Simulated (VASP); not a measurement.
Here is the system:

```xyz
9
Lattice="5.2958 0.0000 0.0000 -2.6479 4.5863 0.0000 0.0000 0.0000 7.2061" Properties=species:S:1:pos:R:3 pbc="T T T"
Y      2.6479     0.0000     7.2061
Y      1.3240     2.2932     2.4020
Y      3.9719     2.2932     4.8040
Si     0.0000     1.2350     7.2061
Si     4.2263     0.6175     2.4020
Si     1.5784     3.9688     4.8040
Si     2.6479     3.3513     7.2061
Si    -1.5784     3.9688     2.4020
Si     1.0695     0.6175     4.8040
```

The numbers are results of PBEsol GGA, VASP's PBE PAW potentials (set 64) (plane waves; VASP 6.6.1), not measurements. Numerical set-up: 400 eV cut-off, 8×8×5 Γ-centred mesh, tetrahedra with Blöchl corrections, potentials Y_sv Si.

Task: Tabulate the total density of states (states/eV per cell) against energy (eV; zero at the valence-band maximum or, without a gap, the Fermi level).

Result: 
```
E (eV)  DOS (states/eV)
------  ---------------
-9.92              2.16
-9.63              0.76
-9.23              1.38
-8.94              1.13
-8.54              1.08
-8.25              0.97
-7.86              1.35
-7.56              3.92
-7.17              2.22
-6.87              3.34
-6.48              2.97
-6.18              2.33
-5.79              3.26
-5.50              2.07
-5.10              1.74
-4.81              0.84
-4.42              0.85
-4.12              4.45
-3.73              3.07
-3.43              4.34
-3.04              3.69
-2.75              3.43
-2.35              5.21
-2.06              5.43
-1.66              3.71
-1.37              7.07
-0.97              7.85
-0.68              8.52
-0.29              2.44
0.01               4.34
0.40               4.32
0.70               3.81
1.09               3.93
1.38               4.16
```
The table stops at 1.38 eV because the run held only 34 bands, so the density of empty states higher up is incomplete.
Within 2 eV below the Fermi level the largest weight inside VASP's projection spheres is Si p, then Y d.

The structure was generated: YSi2 was put into the CrSi2 type (P6_222), which need not be its known phase. It was relaxed first. The electron count is odd and the run is not spin-polarised, which forces a metal.
